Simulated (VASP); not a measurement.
# Cu2Mo (P1) in VASP: relaxation of cell and atoms with PBE

Aim: the relaxation of cell and atoms of Cu2Mo with PBE.

All numbers are computed with VASP 6.6.1; they aren't measurements. Logs are shortened: lines on timing, memory, paths and dates and some standing lists are left out, and cuts for length are marked.

### Step 1. Starting point

The typed cell holds 12 atoms: a = 4.861 Å, b = 4.836 Å, c = 9.650 Å, α = 58.48°, β = 60.68°, γ = 59.63°.

The cell was built by a generator and needn't be a form met in nature.

### Step 2. Relaxation of cell and atoms, PBE

The input, INCAR:

```
PREC = Normal
ENCUT = 520
EDIFF = 1E-5
ISMEAR = 0
SIGMA = 0.15
LREAL = Auto
LASPH = T
NELM = 80
ALGO = Fast
ISIF = 3
LWAVE = F
LCHARG = F
GGA = PE
IBRION = 2
NSW = 110
EDIFFG = -0.03
ISYM = 0
KPAR = 8
```

The input, KPOINTS:

```
regular mesh
0
Gamma
  6 6 6
```

The input, POSCAR:

```
Cu2Mo
1.0
   -0.0188251000      3.4078413700      3.4669981700
    3.4421529600      0.0517014600      3.3964716000
    6.9274503700      6.7177740600      0.0602584700
Cu Mo
8 4
Direct
    0.1264537700      0.1361687500      0.0539699500
    0.1252055500      0.1447521000      0.5749820100
    0.5682184500      0.1279743900      0.0751278200
    0.6818734200      0.1067459400      0.5614513400
    0.1235774600      0.1564375800      0.3259958100
    0.0993805200      0.1315399800      0.8037595400
    0.1361199900      0.6008177500      0.0537442700
    0.1117207200      0.5960820600      0.5790339800
    0.5364267100      0.4952729000      0.2543799500
    0.5347655600      0.4950673500      0.7406629900
    0.7843899100      0.7598817300      0.3451744900
    0.7341980400      0.7455431800      0.8866824100
```

Potentials or basis: VASP PAW PBE potentials, release 64 (Cu, Mo_sv).

Run with:

```
$ cat potpaw_PBE.64/Cu/POTCAR potpaw_PBE.64/Mo_sv/POTCAR > POTCAR
$ mpirun -np 8 vasp_std > vasp.out
```

OUTCAR:

```text
PREC = Normal
   ENCUT = 520
   EDIFF = 1E-5
   ISMEAR = 0
   LREAL = Auto
   LASPH = T
   NELM = 80
   ISIF = 3
   GGA = PE
   IBRION = 2
   NSW = 110
   EDIFFG = -0.03
   ISYM = 0

 ion  position               nearest neighbor table
   1  0.126  0.136  0.054-   3 2.23   7 2.27   6 2.49   7 2.57   3 2.64  11 2.67   5 2.67  12 2.70
                            12 2.79   9 2.83  10 2.87   9 2.93
   2  0.125  0.145  0.575-   6 2.12   8 2.17   4 2.32   5 2.38   4 2.56  10 2.66   8 2.67  10 2.82
                            11 2.87   9 2.89  12 2.90
   3  0.568  0.128  0.075-   7 2.18   1 2.23   5 2.34   6 2.63   1 2.64  11 2.65   7 2.65   9 2.66
                            10 2.80  12 2.82  12 2.86   9 2.97
   4  0.682  0.107  0.561-   5 2.24   8 2.28   2 2.32   2 2.56   8 2.58   6 2.64  12 2.75   9 2.77
                            10 2.80  10 2.80  11 2.87  11 3.04
   5  0.124  0.156  0.326-   4 2.24   3 2.34   7 2.37   2 2.38   8 2.53  11 2.58   1 2.67   9 2.71
                             9 2.82  11 2.83  11 2.99   9 3.03
   6  0.099  0.132  0.804-   2 2.12   8 2.16   7 2.43   1 2.49  10 2.58   3 2.63   4 2.64  12 2.77
                            12 2.89  10 2.90  12 2.95  10 3.05
   7  0.136  0.601  0.054-   3 2.18   1 2.27   5 2.37   6 2.43   1 2.57   3 2.65  12 2.73   9 2.73
                            11 2.77  12 2.80  10 2.83   9 3.07
   8  0.112  0.596  0.579-   6 2.16   2 2.17   4 2.28   5 2.53   4 2.58  10 2.62   2 2.67  10 2.87
                            12 2.88   9 2.93  11 2.94
   9  0.536  0.495  0.254-   3 2.66   5 2.71   7 2.73  11 2.76   4 2.77   5 2.82   1 2.83  11 2.88
                            12 2.89   2 2.89   8 2.93   1 2.93   3 2.97  11 3.01   5 3.03   7 3.07
  10  0.535  0.495  0.741-   6 2.58   8 2.62   2 2.66   3 2.80   4 2.80   4 2.80   2 2.82   7 2.83
                             1 2.87   8 2.87   6 2.90  12 2.92  12 2.95   6 3.05  11 3.10  12 3.20
  11  0.784  0.760  0.345-   5 2.58   3 2.65   1 2.67   9 2.76   7 2.77   5 2.83   2 2.87   4 2.87
                             9 2.88   8 2.94   5 2.99   9 3.01   4 3.04  10 3.10
  12  0.734  0.746  0.887-   1 2.70   7 2.73   4 2.75   6 2.77   1 2.79   7 2.80   3 2.82   3 2.86
                             8 2.88   9 2.89   6 2.89   2 2.90  10 2.92   6 2.95  10 2.95  10 3.20

IMPORTANT INFORMATION: All symmetrisations will be switched off!
NOSYMM: (Re-)initialisation of all symmetry stuff for point group C_1.

----------------------------------------------------------------------------------------

                                     Primitive cell

  volume of cell :     158.8331

  direct lattice vectors                    reciprocal lattice vectors
    -0.018825100  3.407841370  3.466998170    -0.143632615  0.146830036  0.143329361
     3.442152960  0.051701460  3.396471600     0.145342244 -0.151219061  0.149428015
     6.927450370  6.717774060  0.060258470     0.071744414  0.075537637 -0.073859193

  length of vectors
     4.861462074  4.836022061  9.649957929     0.250464954  0.257527288  0.127704252

  position of ions in fractional coordinates (direct lattice)
     0.126453770  0.136168750  0.053969950
     0.125205550  0.144752100  0.574982010
     0.568218450  0.127974390  0.075127820
     0.681873420  0.106745940  0.561451340
[... 136 lines left out ...]

 number of electron     144.0000072 magnetization

 Free energy of the ion-electron system (eV)
  ---------------------------------------------------
  ext. energy  EPLUGINS =         0.00000000
  ---------------------------------------------------
  free energy    TOTEN  =       -68.70058853 eV

  energy without entropy =      -68.58080845  energy(sigma->0) =      -68.64069849

------------------------ aborting loop because EDIFF is reached ----------------------------------------

  FORCE on cell =-STRESS in cart. coord.  units (eV):
  Direction    XX          YY          ZZ          XY          YZ          ZX
  --------------------------------------------------------------------------------------
  -------------------------------------------------------------------------------------
  Total        2.4606938      6.6447472      3.2587075     -0.6381293     -2.4837569      0.2661112
  in kB       24.8214497     67.0267311     32.8711542     -6.4369217    -25.0540910      2.6843106
  external PRESSURE =      41.5731117 kB  Pullay stress =       0.0000000 kB
[... 119 lines left out ...]
  FREE ENERGIE OF THE ION-ELECTRON SYSTEM (eV)
  ---------------------------------------------------
  free  energy   TOTEN  =       -70.1321532329 eV

  energy  without entropy=      -70.0005027826  energy(sigma->0) =      -70.06632801

[... ionic steps 4 to 22 ...]

--------------------------------------- Ionic step       23  -------------------------------------------

 number of electron     144.0000179 magnetization

------------------------ aborting loop because EDIFF is reached ----------------------------------------
[... 87 lines left out ...]
--------------------------------------- Ionic step       25  -------------------------------------------

 number of electron     144.0000180 magnetization

 Free energy of the ion-electron system (eV)
  ---------------------------------------------------
  ext. energy  EPLUGINS =         0.00000000
  ---------------------------------------------------
  free energy    TOTEN  =       -70.96063878 eV

  energy without entropy =      -70.82935743  energy(sigma->0) =      -70.89499811

 E-fermi :   9.3144     XC(G=0): -13.0453

 val. band max:        9.3138218798   @ k =  -0.1667  -0.3333   0.1667
 cond. band min:       9.3228392175   @ k =   0.0000   0.0000   0.0000
 fundamental gap:      0.0090173377
 Fermi energy:         9.3144276414

 k-point     1 :       0.0000    0.0000    0.0000
  band No.  band energies     occupation
      1     -51.3365      2.00000
      2     -51.3116      2.00000
      3     -51.2683      2.00000
      4     -51.2434      2.00000
      5     -25.4976      2.00000
      6     -25.4970      2.00000
[... 2077 lines left out ...]
     83      12.2965      0.00000
     84      13.0232      0.00000

 [... further k-points ...]

 [bands above 84 left out]

------------------------ aborting loop because EDIFF is reached ----------------------------------------

  FORCE on cell =-STRESS in cart. coord.  units (eV):
  Direction    XX          YY          ZZ          XY          YZ          ZX
  --------------------------------------------------------------------------------------
  -------------------------------------------------------------------------------------
  Total       -0.0282678     -0.1344850     -0.1223307      0.0070024      0.0658250      0.0637269
  in kB       -0.2896335     -1.3779395     -1.2534055      0.0717465      0.6744459      0.6529490
  external PRESSURE =      -0.9736595 kB  Pullay stress =       0.0000000 kB
[... 27 lines left out ...]
  FREE ENERGIE OF THE ION-ELECTRON SYSTEM (eV)
  ---------------------------------------------------
  free  energy   TOTEN  =       -70.9606387780 eV

  energy  without entropy=      -70.8293574330  energy(sigma->0) =      -70.89499811

 reached required accuracy - stopping structural energy minimisation
```

CONTCAR:

```text
Cu2Mo
   1.00000000000000
    -0.0001295163972302    3.3954156811465119    3.3954642049679680
     3.3964035932564465    0.0001446676073978    3.3952237537875600
     6.7853911473073030    6.7830794218806352    0.0067272012574963
  Cu              Mo
     8     4
Direct
     0.1295310988855248    0.1240960184262237    0.0631736201758750
     0.1309992349432031    0.1247752379806173    0.5628770667099505
     0.6298513845868610    0.1242713099129139    0.0628665599971173
     0.6307975393657329    0.1246481991377959    0.5632925414127762
     0.1290454571088779    0.1250114439352990    0.3130574334822095
     0.1302929358255664    0.1253289430420915    0.8128999212052662
     0.1296061047017186    0.6245646065042616    0.0627192289491710
     0.1307020376894951    0.6248890825446191    0.5627531767018231
     0.5052035538828293    0.4998331869027698    0.2495403084255460
     0.5062518137987329    0.5006445175064683    0.7495763107576078
     0.7546938487874618    0.7492749101003272    0.3760016088275417
     0.7553550904239930    0.7489462540066197    0.8762067833551136

  0.00000000E+00  0.00000000E+00  0.00000000E+00
  0.00000000E+00  0.00000000E+00  0.00000000E+00
  0.00000000E+00  0.00000000E+00  0.00000000E+00
  0.00000000E+00  0.00000000E+00  0.00000000E+00
  0.00000000E+00  0.00000000E+00  0.00000000E+00
  0.00000000E+00  0.00000000E+00  0.00000000E+00
  0.00000000E+00  0.00000000E+00  0.00000000E+00
  0.00000000E+00  0.00000000E+00  0.00000000E+00
  0.00000000E+00  0.00000000E+00  0.00000000E+00
  0.00000000E+00  0.00000000E+00  0.00000000E+00
  0.00000000E+00  0.00000000E+00  0.00000000E+00
  0.00000000E+00  0.00000000E+00  0.00000000E+00
```

It took 62 min on 8 MPI ranks of Intel Xeon Platinum 8488C (Sapphire Rapids), shared host; peak memory 0.91 GiB.

What came out:

```yaml
Free_energy: -70.9606 eV
Relaxed_volume: 13.03 Å³/atom
Relaxed_cell: a = 4.802 Å, b = 4.802 Å, c = 9.594 Å, α = 59.95°, β = 59.97°, γ = 60.01°
Space_group_after_relaxing_to_0.05_Å: Fd-3m (No. 227)
Energy_gained_by_relaxing: 188.3 meV/atom
Ionic_steps: 25
Pressure_after_relaxing: -0.1 GPa
Largest_force_after_relaxing: 0.028 eV/Å
Band_gap_on_the_k_mesh: none (metal or under the smearing width)
```

Forces on the atoms (eV/Å):
```
Cu   0.003  0.009  0.016
Cu  -0.009 -0.004 -0.003
Cu   0.019 -0.009 -0.006
Cu   0.003 -0.018 -0.012
Cu  -0.016  0.005  0.023
Cu  -0.006  0.002 -0.004
Cu  -0.009  0.017  0.006
Cu  -0.002  0.004  0.000
Mo   0.005  0.011  0.005
Mo   0.002  0.000 -0.014
Mo   0.011  0.003 -0.002
Mo  -0.003 -0.021 -0.009
```

The path:
```csv
step,energy change (eV),largest force (eV/Å),pressure (GPa),volume (Å³)
1,0.0000,4.2670,4.16,158.83
2,-1.2485,2.4086,-8.72,166.83
3,-1.4316,1.5345,-6.82,164.42
4,-1.9148,1.2984,4.74,153.46
5,-1.9216,1.2715,3.44,154.51
6,-2.1312,0.8618,0.71,156.14
7,-2.1312,0.8722,0.86,156.15
8,-2.2025,0.2845,-1.67,157.97
9,-2.2034,0.3307,-2.16,158.32
10,-2.2318,0.4117,1.01,155.53
11,-2.2336,0.3437,0.43,156.05
12,-2.2461,0.1769,0.45,156.09
13,-2.2464,0.2114,0.14,156.09
14,-2.2537,0.1238,-0.14,156.34
15,-2.2560,0.0894,-0.28,156.50
16,-2.2557,0.1691,-0.62,156.81
17,-2.2567,0.0864,-0.41,156.63
18,-2.2586,0.0546,0.47,155.89
19,-2.2588,0.0589,0.17,156.04
20,-2.2587,0.0574,0.35,156.00
21,-2.2587,0.0578,0.24,156.02
22,-2.2597,0.0416,0.13,156.25
23,-2.2596,0.0683,-0.30,156.39
24,-2.2597,0.0457,0.00,156.29
25,-2.2601,0.0285,-0.10,156.37
```

Final structure:
```
CELL_PARAMETERS angstrom
-0.00013 3.39542 3.39546
3.39640 0.00014 3.39522
6.78539 6.78308 0.00673
ATOMIC_POSITIONS crystal
Cu 0.12953 0.12410 0.06317
Cu 0.13100 0.12478 0.56288
Cu 0.62985 0.12427 0.06287
Cu 0.63080 0.12465 0.56329
Cu 0.12905 0.12501 0.31306
Cu 0.13029 0.12533 0.81290
Cu 0.12961 0.62456 0.06272
Cu 0.13070 0.62489 0.56275
Mo 0.50520 0.49983 0.24954
Mo 0.50625 0.50064 0.74958
Mo 0.75469 0.74927 0.37600
Mo 0.75536 0.74895 0.87621
```

Levels at points of the mesh, in eV from the Fermi level:
| k point | band 70 | band 71 | band 72 | band 73 | band 74 | band 75 |
| --- | --- | --- | --- | --- | --- | --- |
| (0.00, 0.00, 0.00) | -0.35 | -0.35 | -0.13 | -0.13 | -0.12 | 0.01 |
| (0.50, 0.00, 0.00) | -0.14 | -0.10 | 0.03 | 0.39 | 0.42 | 0.53 |
| (0.00, 0.50, 0.00) | -0.14 | -0.10 | 0.03 | 0.39 | 0.41 | 0.54 |
| (0.50, 0.50, 0.00) | -0.14 | -0.10 | 0.04 | 0.39 | 0.41 | 0.53 |
| (0.00, 0.00, 0.50) | -0.90 | -0.36 | -0.35 | -0.35 | -0.35 | 1.49 |
| (0.50, 0.00, 0.50) | -0.30 | 0.01 | 0.01 | 0.22 | 0.23 | 1.30 |
| (0.00, 0.50, 0.50) | -0.29 | 0.01 | 0.01 | 0.23 | 0.23 | 1.29 |
| (0.50, 0.50, 0.50) | -0.30 | 0.01 | 0.01 | 0.22 | 0.23 | 1.30 |
